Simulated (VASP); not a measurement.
Computed with PBE GGA with D3 dispersion (Becke-Johnson damping), VASP's PBE PAW potentials (set 64) (plane waves; VASP).

VASP input:

POSCAR:
```
Li
1
   -1.6563638415     1.6563638415     1.6563638415
    1.6563638415    -1.6563638415     1.6563638415
    1.6563638415     1.6563638415    -1.6563638415
Li
1
Direct
  0.0000000000   0.0000000000   0.0000000000
```

### INCAR
```
SYSTEM = Li
PREC = Accurate
ENCUT = 520
EDIFF = 1E-7
NELM = 100
ALGO = Normal
LREAL = .FALSE.
LASPH = .TRUE.
ISMEAR = 0
SIGMA = 0.05
GGA = PE
IVDW = 12
LWAVE = .FALSE.
LCHARG = .FALSE.
LORBIT = 11
ICHARG = 11
```

File KPOINTS:
```
k-points along high-symmetry lines
15
Line-mode
Reciprocal
  0.000000   0.000000   0.000000 ! GAMMA
  0.500000  -0.500000   0.500000 ! H

  0.500000  -0.500000   0.500000 ! H
  0.000000  -0.000000   0.500000 ! N

  0.000000  -0.000000   0.500000 ! N
  0.000000   0.000000   0.000000 ! GAMMA

  0.000000   0.000000   0.000000 ! GAMMA
  0.250000   0.250000   0.250000 ! P

  0.250000   0.250000   0.250000 ! P
  0.500000  -0.500000   0.500000 ! H

  0.250000   0.250000   0.250000 ! P
  0.000000  -0.000000   0.500000 ! N
```

POTCAR, in this order: Li_sv (PBE.64 set). Program: vasp_std. Read from the step before: CHGCAR.

What VASP printed:

**OSZICAR**
```
       N       E                     dE             d eps       ncg     rms          rms(c)
DAV:   1    -0.108097947364E+00   -0.10810E+00   -0.71111E+02   925   0.412E+02
DAV:   2    -0.210340989293E+01   -0.19953E+01   -0.19341E+01  1290   0.568E+01
DAV:   3    -0.217671369331E+01   -0.73304E-01   -0.73303E-01  1105   0.744E+00
DAV:   4    -0.217864139677E+01   -0.19277E-02   -0.19277E-02  1200   0.108E+00
DAV:   5    -0.217867879427E+01   -0.37398E-04   -0.37397E-04  1145   0.105E-01
DAV:   6    -0.217867910575E+01   -0.31148E-06   -0.31138E-06  1175   0.966E-03
DAV:   7    -0.217867910989E+01   -0.41398E-08   -0.41835E-08   885   0.970E-04
   1 F= -.23671860E+01 E0= -.23670888E+01  d E =-.194310E-03
```

OUTCAR:
```
 val. band max:        1.4707058363   @ k =   0.1071  -0.1071   0.5000

 cond. band min:       1.5942550916   @ k =   0.0893   0.0893   0.4107



 k-point     1 :       0.0000    0.0000    0.0000
  band No.  band energies     occupation
      1     -45.4038      2.00000
      2      -2.7526      2.00000
      3      16.7321      0.00000
      4      16.7321      0.00000
      5      16.7321      0.00000

 k-point     2 :       0.0357   -0.0357    0.0357
  band No.  band energies     occupation
      1     -45.4033      2.00000
      2      -2.7038      2.00000
      3      16.4305      0.00000
      4      16.4306      0.00000
      5      16.6024      0.00000

 k-point     3 :       0.0714   -0.0714    0.0714
  band No.  band energies     occupation
      1     -45.4011      2.00000
      2      -2.5536      2.00000
      3      15.6141      0.00000
      4      15.6141      0.00000
      5      16.2806      0.00000

 k-point     4 :       0.1071   -0.1071    0.1071
  band No.  band energies     occupation
      1     -45.3977      2.00000
      2      -2.3018      2.00000
      3      14.5116      0.00000
      4      14.5116      0.00000
      5      15.8900      0.00000

 k-point     5 :       0.1429   -0.1429    0.1429
  band No.  band energies     occupation
      1     -45.3932      2.00000
      2      -1.9464      2.00000
      3      13.3280      0.00000
      4      13.3280      0.00000
      5      15.5206      0.00000

 k-point     6 :       0.1786   -0.1786    0.1786
  band No.  band energies     occupation
      1     -45.3880      2.00000
      2      -1.4854      2.00000
      3      12.1730      0.00000
      4      12.1730      0.00000
      5      14.8775      0.00000

 k-point     7 :       0.2143   -0.2143    0.2143
  band No.  band energies     occupation
      1     -45.3825      2.00000
      2      -0.9161      2.00000
      3      11.0978      0.00000
      4      11.0978      0.00000
...
```

The density is held fixed in this step, so its total energy and stress have no physical meaning. Li is a metal: its second band crosses the Fermi level, and the space between the printed "val. band max" and "cond. band min" only reflects the spacing of the k-points, not a gap.

The compound is Li in the bcc structure. It was relaxed first at this level, which changed the volume by -14 %. The cell is too small: the D3 correction overbinds alkali metals, where the screening by the conduction electrons is missing from it.
